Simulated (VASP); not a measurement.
Calculation: AM05 GGA, VASP's PBE PAW potentials (set 64) (plane waves; VASP 6.6.1).

A VASP calculation is set up with these files.

POSCAR:
```
HfS2
1
    1.7996704694    -3.1171204798    -0.0000000000
    1.7996704694     3.1171204798     0.0000000000
    0.0000000000     0.0000000000     6.5860922295
Hf S
1 2
Direct
  1.0000000000   0.0000000000   0.0000000000
  0.3333330000   0.6666670000   0.2184276478
  0.6666670000   0.3333330000   0.7815723522
```

KPOINTS:
```
k-points along high-symmetry lines
10
Line-mode
Reciprocal
  0.000000   0.000000   0.000000 ! GAMMA
  0.500000   0.000000   0.000000 ! M

  0.500000   0.000000   0.000000 ! M
  0.333333   0.333333   0.000000 ! K

  0.333333   0.333333   0.000000 ! K
  0.000000   0.000000   0.000000 ! GAMMA

  0.000000   0.000000   0.000000 ! GAMMA
  0.000000   0.000000   0.500000 ! A

  0.000000   0.000000   0.500000 ! A
  0.500000   0.000000   0.500000 ! L

  0.500000   0.000000   0.500000 ! L
  0.333333   0.333333   0.500000 ! H

  0.333333   0.333333   0.500000 ! H
  0.000000   0.000000   0.500000 ! A

  0.500000   0.000000   0.500000 ! L
  0.500000   0.000000   0.000000 ! M

  0.333333   0.333333   0.500000 ! H
  0.333333   0.333333   0.000000 ! K
```

**INCAR**
```
# general
SYSTEM  = HfS2
PREC    = Accurate
ENCUT   = 520
LREAL   = F
LASPH   = T
ICHARG  = 11

# electronic loop
EDIFF   = 1E-7
NELM    = 100
ALGO    = Normal
LMAXMIX = 6

# smearing
ISMEAR  = 0
SIGMA   = 0.05

# functional
GGA     = AM

# output
LWAVE   = F
LCHARG  = F
LORBIT  = 11
```

POTCAR, in this order: Hf_pv S (PBE.64 set). Program: vasp_std. Read from the step before: CHGCAR.

Output of the run:

File OUTCAR:
```
 ion  position               nearest neighbor table
   1  0.000  0.000  0.000-   2 2.53   3 2.53   3 2.53   2 2.53   3 2.53   2 2.53
   2  0.333  0.667  0.218-   1 2.53   1 2.53   1 2.53
   3  0.667  0.333  0.782-   1 2.53   1 2.53   1 2.53
  LATTYP: Found a hexagonal cell.
 ALAT       =     3.5993407569
 C/A-ratio  =     1.8298051433
 Subroutine PRICEL returns:
 Original cell was already a primitive cell.
 Subroutine GETGRP returns: Found 12 space group operations
The static configuration has the point symmetry D_3d.
The dynamic configuration has the point symmetry D_3d.
 Subroutine INISYM returns: Found 12 space group operations
   k-points           NKPTS =     90   k-points in BZ     NKDIM =     90   number of bands    NBANDS=     15
   number of dos      NEDOS =    301   number of ions     NIONS =      3
   total plane-waves  NPLWV =  39200
   dimension x,y,z NGX =    28 NGY =   28 NGZ =   50
   dimension x,y,z NGXF=    56 NGYF=   56 NGZF=  100
   ions per type =               1   2
   PREC   = accura    normal or accurate (medium, high low for compatibility)
   ISTART =      0    job   : 0-new  1-cont  2-samecut
   ICHARG =     11    charge: 1-file 2-atom 10-const
   ISPIN  =      1    spin polarized calculation?
   LNONCOLLINEAR =      F non collinear calculations
   LSORBIT =      F    spin-orbit coupling
   INIWAV =      1    electr: 0-lowe 1-rand  2-diag
   ENCUT  =  520.0 eV  38.22 Ry    6.18 a.u.   6.69  6.69 12.25*2*pi/ulx,y,z
   NELM   =    100;   NELMIN=  2; NELMDL= -5     # of ELM steps
   EDIFF  = 0.1E-06   stopping-criterion for ELM
   LREAL  =      F    real-space projection
   NLSPLINE    = F    spline interpolate recip. space projectors
   LMAXMIX     =    6 max onsite mixed and CHGCAR
   VOSKOWN=      0    Vosko Wilk Nusair interpolation
   EDIFFG = 0.1E-05   stopping-criterion for IOM
   NSW    =      0    number of steps for IOM
   NBLOCK =      1;   KBLOCK =      1    inner block; outer block
   IBRION =     -1    ionic relax: 0-MD 1-quasi-New 2-CG
   NFREE  =      0    steps in history (QN), initial steepest desc. (CG)
   ISIF   =      2    stress and relaxation
   ISYM   =      2    0-nonsym 1-usesym 2-fastsym
...
```

File OSZICAR:
```
       N       E                     dE             d eps       ncg     rms          rms(c)
DAV:   1     0.927229133150E+02    0.92723E+02   -0.11247E+04  2788   0.129E+03
DAV:   2    -0.169349005378E+02   -0.10966E+03   -0.10769E+03  3568   0.253E+02
DAV:   3    -0.226448287260E+02   -0.57099E+01   -0.56567E+01  3722   0.515E+01
DAV:   4    -0.227381831066E+02   -0.93354E-01   -0.93316E-01  3577   0.730E+00
DAV:   5    -0.227405413785E+02   -0.23583E-02   -0.23579E-02  3837   0.104E+00
DAV:   6    -0.227406216229E+02   -0.80244E-04   -0.80242E-04  3692   0.188E-01
DAV:   7    -0.227406241531E+02   -0.25302E-05   -0.25300E-05  3944   0.285E-02
DAV:   8    -0.227406242645E+02   -0.11138E-06   -0.11140E-06  3350   0.528E-03
DAV:   9    -0.227406242682E+02   -0.37369E-08   -0.37118E-08  3183   0.985E-04
   1 F= -.22740624E+02 E0= -.22740624E+02  d E =-.241823E-11
```

File OUTCAR:
```
 val. band max:        2.2761249887   @ k =   0.0000   0.0000   0.0000

 cond. band min:       3.3592753951   @ k =   0.5000   0.0000   0.5000



 k-point     1 :       0.0000    0.0000    0.0000
  band No.  band energies     occupation
      1     -28.3355      2.00000
      2     -28.2094      2.00000
      3     -28.2094      2.00000
      4     -10.7056      2.00000
      5      -9.1408      2.00000
      6      -2.1911      2.00000
      7      -0.4433      2.00000
      8      -0.4433      2.00000
      9       1.8006      2.00000
     10       2.2761      2.00000
     11       2.2761      2.00000
     12       4.2737      0.00000
     13       4.2737      0.00000
     14       4.8923      0.00000
     15       7.7209      0.00000

 k-point     2 :       0.0556    0.0000    0.0000
  band No.  band energies     occupation
      1     -28.3342      2.00000
      2     -28.2161      2.00000
      3     -28.2109      2.00000
      4     -10.6674      2.00000
      5      -9.1446      2.00000
      6      -2.1476      2.00000
      7      -0.5157      2.00000
      8      -0.4229      2.00000
      9       1.8589      2.00000
     10       2.0136      2.00000
     11       2.1716      2.00000
     12       4.3067      0.00000
     13       4.4014      0.00000
     14       4.9536      0.00000
     15       7.7338      0.00000

 k-point     3 :       0.1111    0.0000    0.0000
  band No.  band energies     occupation
      1     -28.3306      2.00000
      2     -28.2351      2.00000
      3     -28.2152      2.00000
      4     -10.5556      2.00000
      5      -9.1553      2.00000
      6      -2.0209      2.00000
      7      -0.6886      2.00000
      8      -0.3663      2.00000
      9       1.4019      2.00000
     10       1.9290      2.00000
     11       1.9751      2.00000
     12       4.2774      0.00000
     13       4.7092      0.00000
     14       5.1414      0.00000
     15       7.4720      0.00000

...
```

The density is held fixed in this step, so its total energy and stress have no physical meaning. Without a dispersion term in the relaxation, distances and binding between the weakly bound layers, chains or molecules are unreliable, and so is what depends on them. Unless said otherwise, spin-orbit coupling is left out, though it shifts the bands of the heavy elements here.

The compound is HfS2 in the 1T layered structure. It was relaxed first, which changed the volume by +11 %.
